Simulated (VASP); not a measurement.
# CsBe3Ge3: single point with PBE

The system is CsBe3Ge3.

```
Cs Be Ge
1.0
     5.42130    0.00000    0.00000
     0.00000    5.42130    0.00000
     0.00000    0.00000    5.42130
Cs Be Ge
1 3 3
Direct
  0.00000 0.00000 0.00000
  0.00000 0.50000 0.50000
  0.50000 0.00000 0.50000
  0.50000 0.50000 0.00000
  0.50000 0.00000 0.00000
  0.00000 0.50000 0.00000
  0.00000 0.00000 0.50000
```

The cell was built by a generator and needn't be a form met in nature.

The cell isn't the ideal one: species swapped into the Ca3PCl3 type (Pm-3m, No. 221).

```json
{"Program": "VASP 6.6.1", "Task": "single point", "Functional": "PBE", "Potentials or basis": "VASP PAW PBE potentials, release 64 (Cs_sv, Be, Ge_d)", "Cutoff": "520 eV", "k mesh": "8 × 8 × 8", "Occupations": "gaussian, width 0.1 eV", "Spin": "no spin polarisation", "Dipole correction": "no", "Further INCAR settings": "ALGO = Fast; EDIFF = 1e-07; NBANDS = 38"}
```

```yaml
Pressure: 0.4 GPa
Band_gap_on_the_k_mesh: none (metal or under the smearing width)
```

Levels at points of the mesh, in eV from the Fermi level:
```
           k point  band 26  band 27  band 28  band 29  band 30  band 31  band 32  band 33
(0.00, 0.00, 0.00)    -1.16    -1.16    -1.16    -0.23     0.25     0.25     2.58     2.58
(0.50, 0.00, 0.00)    -2.41    -1.49    -1.49    -1.03     0.25     2.83     2.83     2.84
(0.50, 0.50, 0.00)    -2.20    -2.20    -0.86    -0.86     1.02     1.60     1.69     3.30
(0.50, 0.50, 0.50)    -1.01    -0.71    -0.68    -0.68     2.01     2.01     2.01     2.99
```

It took 4.1 min on 1 thread of Intel(R) Xeon(R) Platinum 8559C (Emerald Rapids), on a shared host, peak memory 0.35 GiB.

The run has no spin-orbit coupling, so splittings on Cs are missing.
